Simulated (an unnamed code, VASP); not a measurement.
# In (dimer In chain) in two plane-wave programs, part 2 of 2

Wanted: the spread between two codes on one cell, functional and k mesh. The structure shown is the start of the unnamed-code relaxation below; VASP solves that cell, so the two are compared at the walk's first step.

VASP 6.6.1 and the unnamed code.

So far. Step 4 (Side by side): The forces differ by 13 meV/Å r.m.s., which is 0.6 % of the r.m.s. force of 2.338 eV/Å (both taken over all components).

In doubt: warnings of the run leave room for a lower electronic state (step 8), so energies may not be the lowest and differences between runs may mislead.

**7. Comparison**

What differs besides the data sets and the points named for the pairs above, as far as they apply: the unnamed code makes its cores anew for this functional, VASP keeps those of its PBE data sets. Total energies have different zeros and are not compared.

Forces (eV/Å; atoms numbered as in POSCAR):

| atom | unnamed code x, y, z | VASP x, y, z |
| --- | --- | --- |
| In1 | 0.000, 0.000, -3.838 | 0.000, 0.000, -3.863 |
| In2 | 0.000, 0.000, 3.838 | 0.000, 0.000, 3.863 |

The forces differ by 15 meV/Å r.m.s., which is 0.7 % of the r.m.s. force of 2.230 eV/Å (both taken over all components). Moments aren't recorded for both runs of this pair, so they may hold unlike magnetic states.

**8. The unnamed code: relaxation, RPBE**

The two programs are compared at the cell with which this relaxation starts, whose forces are those of its first step.

The structure compared here is the start of the unnamed-code relaxation; VASP solves that cell, so the two are compared at the walk's first step.

The input, input.yaml:

```yaml
crystal:
  lattice:
    - [7.5, 0.0, 0.0]
    - [0.0, 7.5, 0.0]
    - [0.0, 0.0, 5.396]
  atoms:
    - { symbol: In, position: [0.5, 0.5, 0.0], spin: 0.5 }
    - { symbol: In, position: [0.5, 0.5, 0.45], spin: 0.5 }
magnetization:
  spin_polarized: true
kpoints:
  mp_grid: { grid: [1, 1, 15] }
scf:
  occupations: { method: fermi_dirac, width: 0.05 }
hamiltonian:
  xc: rpbe
relax:
  cell: { fix: [a, b, alpha, beta, gamma] }
  max_steps: 60
```

On the command line:

```
dft run input.yaml --threads 4 --pin off --max-ram 8192MiB --backend cpu --events-out ev --progress --plain --runs-dir out
```

Numbers of over 12 decimals in the logs are rounded to 6 here.

The program printed:

```text
[...]
Crystal: 2 atoms, lattice volume = 303.525 Å³
Basis set: ecut = 420 eV, 5939 PW (Γ), exchange–correlation on 108×108×80 points (8 copies of the dense FFT grid, shifted against one another)
Bands: 18, of which v1, the nominal top of the filled ones, is band 13 counted from 1 (12 counted from 0)
Symmetry: 16 space group operations
[...]
0.000000       0.149509       0.000000
        0.000000       0.000000       0.008817
  P = ⅓ Tr σ = 0.1026 GPa (1.026 kbar)
--- Relaxed structure (7 steps of the walk, 6 accepted, 1 SCFs on fresh bases) ---
[...]
cell:  # Å, volume = 338.0674 Å³
    - [7.5, 0.0, 0.0]
    - [0.0, 7.5, 0.0]
    - [0.0, 0.0, 6.010088]
  atoms:
    - { symbol: In, position: [0.5, 0.5, -0.025000] }
    - { symbol: In, position: [0.5, 0.5, 0.475000] }
[key lines of the parts left out:]
SCF converged after 9 iterations
Magnetization: 0.0001 μB (13.0001 up, 12.9999 down)
Free energy (F): -11210.484768 eV
Fermi energy:    -0.980203 eV
```

Wall time 9.4 s (4 threads of AMD EPYC 9R45 (Zen 5), shared host).

**9. VASP: single point, RPBE, start cell**

The same cell, functional, mesh and smearing now go to VASP, with its own data sets.

The input, INCAR:

```
SYSTEM = In
PREC = Accurate
ENCUT = 400
EDIFF = 1E-06
NELM = 200
ISMEAR = -1
SIGMA = 0.05
LREAL = .FALSE.
ALGO = Normal
GGA = RP
NBANDS = 20
ISPIN = 2
MAGMOM = 0 0
LORBIT = 11
LWAVE = .FALSE.
LCHARG = .FALSE.
ISIF = 2
LASPH = .TRUE.
GGA_COMPAT = .FALSE.
KPAR = 2
```

The input, POSCAR:

```
In
1.0
    7.5000000000      0.0000000000      0.0000000000
    0.0000000000      7.5000000000      0.0000000000
    0.0000000000      0.0000000000      5.3960000000
In
2
Direct
    0.5000000000      0.5000000000      0.0000000000
    0.5000000000      0.5000000000      0.4500000000
```

The input, KPOINTS:

```
Automatic mesh
0
Gamma
1 1 15
0 0 0
```

PAW data sets: In_d (PBE family, release 64).

On the command line:

```
mpirun -np 2 vasp_std
```

The program printed:

```text
[banner, memory and clock lines left out]
running    2 mpi-ranks, on    1 nodes
[...]
[... a notice as in an earlier step ...]

 LDA part: xc-table for (Slater+PW92), standard interpolation
 POSCAR, INCAR and KPOINTS ok, starting setup
[...]
entering main loop
       N       E                     dE             d eps       ncg     rms          rms(c)
DAV:   1     0.175900735471E+03    0.17590E+03   -0.96493E+03   728   0.837E+02
DAV:   2     0.107386609834E+02   -0.16516E+03   -0.16366E+03   676   0.262E+02
DAV:   3    -0.137180422756E+01   -0.12110E+02   -0.11951E+02   756   0.977E+01
DAV:   4    -0.173568904558E+01   -0.36388E+00   -0.36370E+00   704   0.222E+01
[...]
DAV:  16    -0.161584851968E+01   -0.14282E-05   -0.50908E-07   532   0.412E-03    0.148E-03
DAV:  17    -0.161584964418E+01   -0.11245E-05   -0.79225E-07   520   0.421E-03    0.330E-04
DAV:  18    -0.161584956042E+01    0.83757E-07   -0.22540E-07   528   0.263E-03
   1 F= -.16158496E+01 E0= -.15976613E+01  d E =-.363765E-01  mag=     0.0000
```

From OUTCAR (step 9):

```text
  Total        0.3312643      0.3312643      7.8739068      0.0000000      0.0000000      0.0000000
  in kB        1.7486012      1.7486012     41.5629519      0.0000000      0.0000000      0.0000000
  external PRESSURE =      15.0200514 kB  Pullay stress =       0.0000000 kB

 POSITION                                       TOTAL-FORCE (eV/Angst)
 -----------------------------------------------------------------------------------
      3.75000      3.75000      0.00000         0.000000      0.000000     -4.159010
      3.75000      3.75000      2.42820         0.000000     -0.000000      4.159010
 -----------------------------------------------------------------------------------
    total drift:                               -0.000000     -0.000000     -0.000193

  FREE ENERGIE OF THE ION-ELECTRON SYSTEM (eV)
  ---------------------------------------------------
  free  energy   TOTEN  =        -1.6158495604 eV

  energy  without entropy=       -1.5794730779  energy(sigma->0) =       -1.59766132

 magnetization (x)
# of ion       s       p       d       tot
------------------------------------------
    1        0.000   0.000   0.000   0.000
    2        0.000   0.000   0.000   0.000
--------------------------------------------------
tot          0.000   0.000   0.000   0.000

[... 2 parts as in an earlier step ...]

[... 1 further part left out ...]
[key lines of the parts left out:]
E-fermi :  -1.6144
```

**10. Comparison**

Forces (eV/Å; atoms numbered as in POSCAR):

| atom | unnamed code x, y, z | VASP x, y, z |
| --- | --- | --- |
| In1 | 0.000, 0.000, -4.122 | 0.000, 0.000, -4.159 |
| In2 | 0.000, 0.000, 4.122 | 0.000, 0.000, 4.159 |

The forces differ by 22 meV/Å r.m.s., which is 0.9 % of the r.m.s. force of 2.401 eV/Å (both taken over all components). Moments aren't recorded for both runs of this pair, so they may hold unlike magnetic states.

**11. Summary of results**

```json
{
 "r.m.s. force difference (single point, PBE, start cell)": "0.56 % of the r.m.s. force",
 "r.m.s. force difference (single point, PBEsol, start cell)": "0.66 % of the r.m.s. force",
 "r.m.s. force difference (single point, RPBE, start cell)": "0.90 % of the r.m.s. force"
}
```

What this shows: The r.m.s. force difference is 0.90 % of the r.m.s. force (single point, RPBE, start cell), within the 3 % picked in this series as the mark of a large difference. 7 further pairs of this series are not shown here. Such differences can come from data sets, numerical settings and the points named under the comparisons, not from the functional's error against experiment.

[Lines on the potential files, build, host, timing and source positions are cut from VASP's logs without a mark.]

[Logs are printed without paths, hosts, clocks, repeated set-up lines and the standing remarks that a program may print on its own settings, such as how far it seeks lower states.]

[Hosts, paths, dates, database ids (printed as entryN), source tags and the programs' standing remarks are cut or masked in the printed files.]

[VASP runs that did not converge can be left out without a line of their own.]
